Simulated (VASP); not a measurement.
Method: PBE GGA, VASP's PBE PAW potentials (set 64) (plane waves; VASP).

VASP input:

**INCAR**
```
SYSTEM=TlCl
GGA=PE   # PBE
ISIF=2
ALGO=Normal   # blocked Davidson
NELM=100
PREC=Accurate
LMAXMIX=4
LASPH=T
ENCUT=480   # plane-wave cut-off (eV)
ISMEAR=0   # Gaussian
LREAL=F   # projection in real space or not
SIGMA=0.05
LCHARG=F
EDIFF=1E-7
LWAVE=F
```

File POSCAR:
```
TlCl
3.8932630
  0.9999999405   0.0000000000   0.0000000000
  0.0000000000   0.9999999405   0.0000000000
  0.0000000000   0.0000000000   0.9999999405
Tl Cl
1 1
Cartesian
 -0.0192640467   0.0000000000   0.0000000000
  0.4999999702   0.4999999702   0.4999999702
```

KPOINTS:
```
Automatic mesh
0
Gamma
6 6 6
0 0 0
```

POTCAR, in this order: Tl_d Cl (PBE.64 set). Program: vasp_std.

### Question
What will the output report for the number of irreducible k-points (NKPTS), number of bands (NBANDS), largest plane-wave count, number of space-group operations, FFT grid (NGX, NGY, NGZ)?

### Answer

```json
{
 "number of irreducible k-points (NKPTS)": "40",
 "number of bands (NBANDS)": "14",
 "largest_plane_wave_count": "1434",
 "number_of_space_group_operations": "8",
 "FFT grid (NGX, NGY, NGZ)": "28 × 28 × 28"
}
```

The compound is TlCl in the CsCl type structure. This cell was strained or had an atom moved on purpose.
